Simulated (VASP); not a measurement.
Level of theory: PBE GGA, VASP's PBE PAW potentials (set 64) (plane waves; VASP).

Input for VASP

INCAR:
```
! general
SYSTEM  = Pt
PREC    = Accurate
ENCUT   = 400
LREAL   = .FALSE.
LASPH   = .TRUE.
ICHARG  = 11

! electronic loop
EDIFF   = 1E-7
NELM    = 100
ALGO    = Normal
LMAXMIX = 6

! smearing
ISMEAR  = 0
SIGMA   = 0.05

! functional
GGA     = PE

! output
LWAVE   = .FALSE.
LCHARG  = .FALSE.
LORBIT  = 11
```

File POSCAR:
```
Pt
2.8043590
  0.0000000000   0.7071068741   0.7071068741
  0.7071068741   0.0000000000   0.7071068741
  0.7071068741   0.7071068741   0.0000000000
Pt
1
Cart
  0.0000000000   0.0000000000   0.0000000000
```

File KPOINTS:
```
k-points along high-symmetry lines
15
Line-mode
Reciprocal
  0.000000   0.000000   0.000000 ! GAMMA
  0.500000   0.000000   0.500000 ! X

  0.500000   0.000000   0.500000 ! X
  0.625000   0.250000   0.625000 ! U

  0.375000   0.375000   0.750000 ! K
  0.000000   0.000000   0.000000 ! GAMMA

  0.000000   0.000000   0.000000 ! GAMMA
  0.500000   0.500000   0.500000 ! L

  0.500000   0.500000   0.500000 ! L
  0.500000   0.250000   0.750000 ! W

  0.500000   0.250000   0.750000 ! W
  0.500000   0.000000   0.500000 ! X
```

POTCAR, in this order: Pt (PBE.64 set). Program: vasp_std. Read from the step before: CHGCAR.

Output

OSZICAR:
```
       N       E                     dE             d eps       ncg     rms          rms(c)
DAV:   1     0.272691524694E+02    0.27269E+02   -0.47093E+03  1820   0.809E+02
DAV:   2    -0.568252666967E+01   -0.32952E+02   -0.31207E+02  1736   0.159E+02
DAV:   3    -0.597275222478E+01   -0.29023E+00   -0.28886E+00  1849   0.146E+01
DAV:   4    -0.597390740370E+01   -0.11552E-02   -0.11551E-02  1872   0.991E-01
DAV:   5    -0.597391668461E+01   -0.92809E-05   -0.92807E-05  1821   0.779E-02
DAV:   6    -0.597391678310E+01   -0.98498E-07   -0.97562E-07  1907   0.742E-03
   1 F= -.59739168E+01 E0= -.59734547E+01  d E =-.924246E-03
```

File OUTCAR:
```
 val. band max:       10.8240693864   @ k =   0.5804   0.1607   0.5804

 cond. band min:      10.8354490540   @ k =   0.5179   0.0357   0.5179



 k-point     1 :       0.0000    0.0000    0.0000
  band No.  band energies     occupation
      1       0.7873      2.00000
      2       7.0453      2.00000
      3       7.0453      2.00000
      4       7.0453      2.00000
      5       9.0855      2.00000
      6       9.0855      2.00000
      7      25.3592      0.00000
      8      30.1383      0.00000
      9      30.1383      0.00000

 k-point     2 :       0.0357    0.0000    0.0357
  band No.  band energies     occupation
      1       0.8540      2.00000
      2       7.0019      2.00000
      3       7.0790      2.00000
      4       7.0790      2.00000
      5       9.0376      2.00000
      6       9.1028      2.00000
      7      25.4621      0.00000
      8      29.9150      0.00000
      9      30.1488      0.00000

 k-point     3 :       0.0714    0.0000    0.0714
  band No.  band energies     occupation
      1       1.0521      2.00000
      2       6.8759      2.00000
      3       7.1799      2.00000
      4       7.1799      2.00000
      5       8.8988      2.00000
      6       9.1540      2.00000
      7      25.7648      0.00000
      8      29.4208      0.00000
      9      30.1606      0.00000

 k-point     4 :       0.1071    0.0000    0.1071
  band No.  band energies     occupation
      1       1.3754      2.00000
      2       6.6792      2.00000
      3       7.3468      2.00000
      4       7.3468      2.00000
      5       8.6832      2.00000
      6       9.2374      2.00000
      7      26.2503      0.00000
      8      28.9077      0.00000
      9      30.1093      0.00000

 k-point     5 :       0.1429    0.0000    0.1429
  band No.  band energies     occupation
      1       1.8117      2.00000
      2       6.4289      2.00000
      3       7.5779      2.00000
      4       7.5779      2.00000
...
```

The density is held fixed in this step, so its total energy and stress have no physical meaning. Unless said otherwise, spin-orbit coupling is left out, though it shifts the bands of the heavy elements here.

The compound is Pt in the fcc structure. It was relaxed first. It is a metal: the "val. band max" and "cond. band min" in OUTCAR are only the nearest levels below and above the Fermi level at the sampled k-points, and the small difference between them is no band gap.
